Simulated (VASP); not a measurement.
```
CELL_PARAMETERS angstrom
      1.98578     1.14649     6.60479
     -1.98578     1.14649     6.60479
      0.00000    -2.29298     6.60479
ATOMIC_POSITIONS crystal
  Na 0.00000 0.00000 0.00000
  Y  0.50000 0.50000 0.50000
  S  0.24299 0.24299 0.24299
  S  0.75701 0.75701 0.75701
```

Computed with r2SCAN meta-GGA, VASP's PBE PAW potentials (set 64) (plane waves; VASP 6.6.1). Settings: 400 eV cut-off, 7×7×7 Γ-centred mesh, tetrahedra with Blöchl corrections, potentials Na_pv Y_sv S.

Task: Give the energies of bands 10 to 18 at the high-symmetry points, in eV from the valence-band maximum.

Result: 
```
band      Γ      T     H2      L     S0      F
----  -----  -----  -----  -----  -----  -----
10    -3.27  -2.40  -2.52  -3.03  -2.55  -3.32
11    -1.60  -1.54  -2.46  -2.16  -2.30  -2.33
12    -1.60  -1.54  -2.10  -1.82  -2.24  -1.44
13    -0.11  -1.46  -1.63  -1.53  -1.58  -1.23
14     0.00  -0.12  -1.23  -1.10  -1.27  -0.85
15     0.00  -0.12  -0.94  -0.71  -0.98  -0.83
16     3.98   4.02   4.26   3.22   4.29   2.71
17     3.98   4.02   4.71   5.79   4.98   5.80
18     4.46   4.27   5.29   5.83   5.03   5.86
```

The gap is indirect, 2.71 eV, from the valence maximum at Γ to the conduction minimum at F.

The structure comes from a computed database's NaYS2 entry (R-3m); how it stands against other phases isn't given here. It was relaxed first.
